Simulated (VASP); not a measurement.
**A VASP 6.6.1 single-point calculation on YSb**

INCAR

```
NBANDS = 12
NELECT = 16.1
IVDW = 11
PREC = Accurate
ENCUT = 520
IBRION = -1
GGA = PS
LREAL = .FALSE.
SIGMA = 0.01
ISMEAR = 0
LCHARG = .FALSE.
NSW = 0
EDIFF = 1E-7
NELM = 120
LWAVE = .FALSE.
LASPH = .TRUE.
ISIF = 2
```

KPOINTS

```
KPOINTS created by Atomic Simulation Environment
0
Gamma
6 6 6
0 0 0
```

POSCAR

```
Y  Sb
 1.0000000000000000
     0.0000000000000000    3.4682596681847486    3.4682596681847486
     3.4682596681847486    0.0000000000000000    3.4682596681847486
     3.4682596681847486    3.4682596681847486    0.0000000000000000
 Y   Sb
   1   1
Cartesian
  0.0000000000000000  0.0000000000000000  0.0000000000000000
  1.7341298340923743  1.7341298340923743  1.7341298340923743
```

The recommended PBE PAW datasets give the neutral cell 16 valence electrons.

Command

```
mpirun -np 1 vasp_std
```

OSZICAR

```
N       E                     dE             d eps       ncg     rms          rms(c)
DAV:   1     0.584799965916E+02    0.58480E+02   -0.69735E+03   384   0.115E+03
DAV:   2    -0.923302372933E+01   -0.67713E+02   -0.63977E+02   460   0.216E+02
DAV:   3    -0.130477779280E+02   -0.38148E+01   -0.37741E+01   528   0.418E+01
DAV:   4    -0.133259194288E+02   -0.27814E+00   -0.27763E+00   592   0.102E+01
DAV:   5    -0.133307280568E+02   -0.48086E-02   -0.48079E-02   520   0.143E+00    0.222E+01
DAV:   6    -0.122527502586E+02    0.10780E+01   -0.25358E+00   484   0.754E+00    0.166E+01
DAV:   7    -0.122173354533E+02    0.35415E-01   -0.16638E+00   564   0.584E+00    0.486E+00
DAV:   8    -0.121886576879E+02    0.28678E-01   -0.51850E-01   432   0.382E+00    0.597E-01
DAV:   9    -0.121794730642E+02    0.91846E-02   -0.67347E-02   480   0.152E+00    0.213E-01
DAV:  10    -0.121796592763E+02   -0.18621E-03   -0.23679E-03   524   0.361E-01    0.131E-01
DAV:  11    -0.121795930581E+02    0.66218E-04   -0.53284E-04   548   0.151E-01    0.662E-02
DAV:  12    -0.121796075233E+02   -0.14465E-04   -0.85063E-05   612   0.518E-02    0.303E-02
DAV:  13    -0.121796010836E+02    0.64397E-05   -0.27233E-05   496   0.283E-02    0.978E-03
DAV:  14    -0.121796003666E+02    0.71698E-06   -0.43036E-06   632   0.138E-02    0.386E-03
DAV:  15    -0.121796006297E+02   -0.26305E-06   -0.14368E-07   460   0.392E-03    0.208E-03
DAV:  16    -0.121796006807E+02   -0.51003E-07   -0.24734E-08   300   0.134E-03
   1 F= -.12565301E+02 E0= -.12565155E+02  d E =-.291013E-03
```

Standard output (part)

```
POSCAR found type information on POSCAR Y Sb
 POSCAR found :  2 types and       2 ions
 LDA part: xc-table for (Slater+PW92), standard interpolation
 POSCAR, INCAR and KPOINTS ok, starting setup
 WAVECAR not read
 entering main loop
 the old and the new charge density differ
    0.222E+01
```

From OUTCAR

```
k-points           NKPTS =     16   k-points in BZ     NKDIM =     16   number of bands    NBANDS=     12

   NELECT =      16.1000    total number of electrons

   dimension x,y,z NGX =    36 NGY =   36 NGZ =   36
   dimension x,y,z NGXF=    72 NGYF=   72 NGZF=   72

  energy-cutoff  :      520.00
  volume of cell :       83.44
      direct lattice vectors                 reciprocal lattice vectors
     0.000000000  3.468259668  3.468259668    -0.144164523  0.144164523  0.144164523
     3.468259668  0.000000000  3.468259668     0.144164523 -0.144164523  0.144164523
     3.468259668  3.468259668  0.000000000     0.144164523  0.144164523 -0.144164523

 k-points in reciprocal lattice and weights: KPOINTS created by Atomic Simulation Env
   0.00000000  0.00000000  0.00000000       0.005
   0.16666667  0.00000000  0.00000000       0.037
   0.33333333  0.00000000  0.00000000       0.037
   0.50000000  0.00000000  0.00000000       0.019
   0.16666667  0.16666667  0.00000000       0.028
   0.33333333  0.16666667  0.00000000       0.111
   0.50000000  0.16666667  0.00000000       0.111
  -0.33333333  0.16666667  0.00000000       0.111
   ...

 E-fermi :   2.9845

 k-point     1 :       0.0000    0.0000    0.0000
  band No.  band energies     occupation
      1     -40.7142      2.00000
      2     -20.6989      2.00000
      3     -20.6989      2.00000
      4     -20.6989      2.00000
      5      -6.4178      2.00000
      6       1.0083      2.00000
      7       1.0083      2.00000
      8       1.0083      2.00000
      9       4.1895      0.00000
     10       4.2794      0.00000
     11       4.2794      0.00000
     12       7.6754      0.00000

 k-point     2 :       0.1667    0.0000    0.0000
  band No.  band energies     occupation
      1     -40.7139      2.00000
      2     -20.7073      2.00000
      3     -20.7001      2.00000
      4     -20.7001      2.00000
      5      -6.2888      2.00000
      6       0.5678      2.00000
      7       1.0767      2.00000
      8       1.0767      2.00000
      9       4.1868      0.00000
     10       4.1868      0.00000
     11       4.9717      0.00000
     12       6.5862      0.00000

 k-point     3 :       0.3333    0.0000    0.0000
  band No.  band energies     occupation
      1     -40.7133      2.00000
      2     -20.7240      2.00000
      3     -20.7026      2.00000
      4     -20.7026      2.00000
      5      -6.0134      2.00000
      6      -0.0012      2.00000
      7       1.1902      2.00000
      8       1.1902      2.00000
      9       4.2540      0.00000
     10       4.2540      0.00000
     11       4.9178      0.00000
     12       6.0129      0.00000

 k-point     4 :       0.5000    0.0000    0.0000
  band No.  band energies     occupation
      1     -40.7130      2.00000
      2     -20.7323      2.00000
      3     -20.7038      2.00000
      4     -20.7038      2.00000
      5      -5.8656      2.00000
      6      -0.2065      2.00000
      7       1.2313      2.00000
      8       1.2313      2.00000
      9       4.2846      0.00000
     10       4.5165      0.00000
     11       4.5165      0.00000
     12       5.8697      0.00000

 ...

  Total      -0.62904    -0.62904    -0.62904     0.00000    -0.00000     0.00000
  in kB     -12.07889   -12.07889   -12.07889     0.00000    -0.00000     0.00000
  external pressure =      -12.08 kB  Pullay stress =        0.00 kB

 POSITION                                       TOTAL-FORCE (eV/Angst)
 -----------------------------------------------------------------------------------
      0.00000      0.00000      0.00000        -0.000000     -0.000000     -0.000000
      1.73413      1.73413      1.73413         0.000000      0.000000      0.000000
 -----------------------------------------------------------------------------------
    total drift:                                0.000000      0.000000      0.000000

  FREE ENERGIE OF THE ION-ELECTRON SYSTEM (eV)
  ---------------------------------------------------
  free  energy   TOTEN  =       -12.5653008165 eV

  energy  without entropy=      -12.5650098035  energy(sigma->0) =      -12.56515531
```

It converged. Results: pressure -1.2 GPa.

The cell is charged and sits in a uniform background.

On sound settings PBEsol gives a gap of 1.38 eV on its mesh and a pressure of -1.2 GPa for the intended cell.

The run took about 19 s on one core of a shared host (Intel Xeon Platinum 8488C) and held 0.22 GiB at most.
